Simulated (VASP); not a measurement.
Level of theory: PBE GGA with D3 dispersion (Becke-Johnson damping), VASP's PBE PAW potentials (set 64) (plane waves; VASP).

The input files of a VASP run:

### INCAR
```
SYSTEM = TaN
PREC = Accurate
ENCUT = 520
EDIFF = 1E-7
NELM = 100
ALGO = Normal
LREAL = .FALSE.
LASPH = .TRUE.
ISMEAR = 0
SIGMA = 0.05
GGA = PE
IVDW = 12
LMAXMIX = 6
LWAVE = .FALSE.
LCHARG = .FALSE.
LORBIT = 11
ICHARG = 11
```

File KPOINTS:
```
k-points along high-symmetry lines
10
Line-mode
Reciprocal
  0.000000   0.000000   0.000000 ! GAMMA
  0.500000   0.000000   0.000000 ! M

  0.500000   0.000000   0.000000 ! M
  0.333333   0.333333   0.000000 ! K

  0.333333   0.333333   0.000000 ! K
  0.000000   0.000000   0.000000 ! GAMMA

  0.000000   0.000000   0.000000 ! GAMMA
  0.000000   0.000000   0.500000 ! A

  0.000000   0.000000   0.500000 ! A
  0.500000   0.000000   0.500000 ! L

  0.500000   0.000000   0.500000 ! L
  0.333333   0.333333   0.500000 ! H

  0.333333   0.333333   0.500000 ! H
  0.000000   0.000000   0.500000 ! A

  0.500000   0.000000   0.500000 ! L
  0.500000   0.000000   0.000000 ! M

  0.333333   0.333333   0.500000 ! H
  0.333333   0.333333   0.000000 ! K
```

**POSCAR**
```
TaN
1.0
  5.1908625375   0.0000000000   0.0000000000
 -2.5954312687   4.4954188269   0.0000000000
  0.0000000000   0.0000000000   2.9074173121
Ta N
3 3
Direct
  0.3333330000   0.6666670000   0.5000000000
  0.6666670000   0.3333330000   0.5000000000
  0.0000000000   0.0000000000   0.0000000000
  0.3933580950   0.0000000000   0.0000000000
  0.6066419050   0.6066419050   0.0000000000
  1.0000000000   0.3933580950   1.0000000000
```

POTCAR, in this order: Ta_pv N (PBE.64 set). Program: vasp_std. Read from the step before: CHGCAR.

The run wrote:

File OSZICAR:
```
       N       E                     dE             d eps       ncg     rms          rms(c)
DAV:   1     0.443098388099E+03    0.44310E+03   -0.26980E+04  5048   0.180E+03
DAV:   2    -0.385667331418E+02   -0.48167E+03   -0.46861E+03  5832   0.498E+02
DAV:   3    -0.673518780640E+02   -0.28785E+02   -0.28156E+02  6336   0.106E+02
DAV:   4    -0.680111705510E+02   -0.65929E+00   -0.65490E+00  6148   0.153E+01
DAV:   5    -0.680303757122E+02   -0.19205E-01   -0.19156E-01  6488   0.201E+00
DAV:   6    -0.680308653941E+02   -0.48968E-03   -0.48918E-03  6156   0.268E-01
DAV:   7    -0.680308888833E+02   -0.23489E-04   -0.23484E-04  6536   0.427E-02
DAV:   8    -0.680308902080E+02   -0.13247E-05   -0.13255E-05  5440   0.723E-03
DAV:   9    -0.680308902988E+02   -0.90869E-07   -0.90640E-07  4484   0.167E-03
   1 F= -.70689857E+02 E0= -.70689729E+02  d E =-.256770E-03
```

**OUTCAR**
```
 val. band max:        8.5702935912   @ k =   0.0000   0.0000   0.3333

 cond. band min:       8.6807301938   @ k =   0.1111   0.1111   0.0000



 k-point     1 :       0.0000    0.0000    0.0000
  band No.  band energies     occupation
      1     -27.8725      2.00000
      2     -27.8724      2.00000
      3     -27.5164      2.00000
      4     -27.5164      2.00000
      5     -27.3381      2.00000
      6     -27.2298      2.00000
      7     -27.0725      2.00000
      8     -27.0725      2.00000
      9     -26.4418      2.00000
     10     -10.0173      2.00000
     11      -7.2722      2.00000
     12      -7.2721      2.00000
     13      -1.0338      2.00000
     14       1.7954      2.00000
     15       1.7955      2.00000
     16       1.8808      2.00000
     17       2.6014      2.00000
     18       2.6015      2.00000
     19       3.3538      2.00000
     20       3.3539      2.00000
     21       4.1046      2.00000
     22       5.0330      2.00000
     23       6.4561      2.00000
     24       7.4522      2.00000
     25       7.4522      2.00000
     26       8.9736      0.00000
     27       8.9737      0.00000
     28      10.2372      0.00000

 k-point     2 :       0.0556    0.0000    0.0000
  band No.  band energies     occupation
      1     -27.8754      2.00000
      2     -27.8720      2.00000
      3     -27.5135      2.00000
      4     -27.5127      2.00000
      5     -27.3373      2.00000
      6     -27.2305      2.00000
      7     -27.0763      2.00000
      8     -27.0731      2.00000
      9     -26.4419      2.00000
     10      -9.9966      2.00000
     11      -7.2947      2.00000
     12      -7.2765      2.00000
     13      -1.0125      2.00000
     14       1.5536      2.00000
     15       1.8093      2.00000
     16       2.0526      2.00000
     17       2.5998      2.00000
     18       2.6086      2.00000
     19       3.3200      2.00000
     20       3.3748      2.00000
     21       4.1737      2.00000
...
```

The density is held fixed in this step, so its total energy and stress have no physical meaning. Unless said otherwise, spin-orbit coupling is left out, though it shifts the bands of the heavy elements here.

The structure comes from a measured TaN entry (P-62m) of the Crystallography Open Database, whose conditions weren't checked. It was relaxed first.
